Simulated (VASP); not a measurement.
VASP runs on Cd (space group P6_3/mmc) share one base input (LDA (Ceperley-Alder, Perdew-Zunger), plane waves, VASP's LDA PAW potentials (set 64)) and change the settings named in each case.

INCAR:
```
! general
SYSTEM =Cd
PREC   =Accurate
ENCUT  =300   ! plane-wave cut-off (eV)
LREAL  =.FALSE.   ! projection in real space or not
LASPH  =.TRUE.

! electronic loop
EDIFF  =1E-6
NELM   =100
ALGO   =Normal   ! blocked Davidson
LMAXMIX=4   ! l cut-off of mixed one-centre charges

! smearing
ISMEAR =1
SIGMA  =0.1   ! width (eV)

! ions
ISIF   =2   ! forces and stress, cell fixed

! output
LWAVE  =.FALSE.
LCHARG =.FALSE.
```

POSCAR:
```
Cd
1
    3.1949880000     0.0000000000     0.0000000000
   -1.5974930000     2.7669410000     0.0000000000
    0.0000000000     0.0000000000    10.2798950000
Cd
4
Direct
  0.0000000000   0.0000000000   0.0000000000
  0.0000000000   0.0000000000   0.5000000000
  0.3333330000   0.6666670000   0.2500000000
  0.6666670000   0.3333330000   0.7500000000
```

### KPOINTS
```
Automatic mesh
0
Gamma
8 8 3
0 0 0
```

POTCAR, in this order: Cd (LDA.64 set). Program: vasp_std.

```
change                                                                                                  E(σ→0) (eV/atom)  pressure (GPa)  −TS (eV)
------------------------------------------------------------------------------------------------------  ----------------  --------------  --------
base run                                                                                                         -1.4580           -6.43   -0.0033
EDIFF = 1E-09, ENCUT = 420, KPOINTS 11×11×5 Γ-centred mesh                                                       -1.4446               ?    0.0014
ENCUT = 180, GGA = PS, KPOINTS 6×6×6 Γ-centred mesh shifted by (0.5, 0.5, 0.5), POTCAR Cd (PBE.64 set)            0.7072         -225.29   -0.0039
ENCUT = 240, ISMEAR = -1, SIGMA = 0.2, KPOINTS 2×2×2 Γ-centred mesh shifted by (0.5, 0.5, 0.5)                   -1.4501          -24.49   -0.3057
ENCUT = 150, KPOINTS 2×2×2 Γ-centred mesh                                                                         8.2821         -603.29   -0.0052
ENCUT = 150, SIGMA = 0.272, KPOINTS 8×8×8 Γ-centred mesh shifted by (0.5, 0.5, 0.5)                               7.4856         -595.31   -0.0025
ENCUT = 240, ISMEAR = -1, SIGMA = 0.136, KPOINTS 6×6×6 Γ-centred mesh shifted by (0.5, 0.5, 0.5)                 -1.4080          -25.80   -0.0911
```

Question: Complete the blank.

Answer: 
- EDIFF = 1E-09, ENCUT = 420, KPOINTS 11×11×5 Γ-centred mesh, pressure (GPa): -6.86

Energies of different potentials or functionals have different zeros.  The cutoffs of 150 to 240 eV are too low for Cd here: the large negative pressures in those rows are mostly Pulay error, not real tension in the crystal, and the high energies at 150 and 180 eV come mainly from the small basis.

Left out are runs that ran out of time, are held back, or changed the cell or the kind of run, fixed moments of cells without a moment, rows past the twelfth, gaps on odd meshes, pressures of charged cells and columns that move by less than the noise.

The structure was generated: Cd was put into the double-hcp structure (stacking ABAC), which is not its known hcp phase, though the space group is the same. The cell was not relaxed at this level, its lattice was scaled by up to 2.5 %.
